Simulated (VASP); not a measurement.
```yaml
crystal:
  lattice:
    - [3.05968, 0.00000, 0.00000]
    - [0.00000, 3.05968, 0.00000]
    - [0.00000, 0.00000, 3.05968]
  atoms:
    - { symbol: Os, position: [0.00000, 0.00000, 0.00000] }
    - { symbol: Ti, position: [0.50000, 0.50000, 0.50000] }
```

Computed with PBEsol GGA, VASP's PBE PAW potentials (set 64) (plane waves; VASP 6.6.1). Settings: 400 eV cut-off, 13×13×13 Γ-centred mesh, tetrahedra with Blöchl corrections, potentials Os Ti_sv.

Unless said otherwise, spin-orbit coupling is left out, though it shifts the bands of the heavy elements here.

Problem. Tabulate the total density of states (states/eV per cell) against energy (eV; zero at the valence-band maximum or, without a gap, the Fermi level).

Solution. 
```
E (eV) | DOS (states/eV)
    -9.99 |  0.00
    -9.68 |  0.00
    -9.26 |  0.00
    -8.95 |  0.00
    -8.64 |  0.00
    -8.22 |  0.07
    -7.91 | # 0.11
    -7.60 | # 0.14
    -7.29 | # 0.18
    -6.87 | ## 0.23
    -6.56 | ## 0.28
    -6.25 | ## 0.36
    -5.83 | #### 0.59
    -5.52 | ########### 1.61
    -5.21 | ######### 1.32
    -4.79 | ########### 1.61
    -4.48 | ################ 2.35
    -4.16 | ################# 2.56
    -3.75 | ########### 1.69
    -3.44 | ############# 1.91
    -3.12 | ######################## 3.60
    -2.81 | ########### 1.68
    -2.39 | ################ 2.37
    -2.08 | ###################### 3.35
    -1.77 | ###################### 3.27
    -1.35 | ############## 2.06
    -1.04 | ########### 1.63
    -0.73 | ######## 1.13
    -0.31 | ### 0.42
     0.00 | ### 0.38
     0.31 | ### 0.40
     0.73 | ###### 0.96
     1.04 | ################# 2.57
     1.35 | ############################## 4.50
     1.67 | ########################### 4.06
     2.08 | ############################ 4.15
     2.39 | ################ 2.45
     2.71 | ######### 1.32
     3.12 | ############ 1.74
     3.44 | ### 0.44
```
The run held only 14 bands, four of them Ti 3s and 3p, so states of higher bands are missing towards the top of the table, and the fall at its upper end isn't physical.

Within 2 eV below the Fermi level the largest weight inside VASP's projection spheres is Os d, then Ti d.

The structure comes from a measured TiOs entry (Pm-3m) of the Crystallography Open Database, whose conditions weren't checked. It was relaxed first.
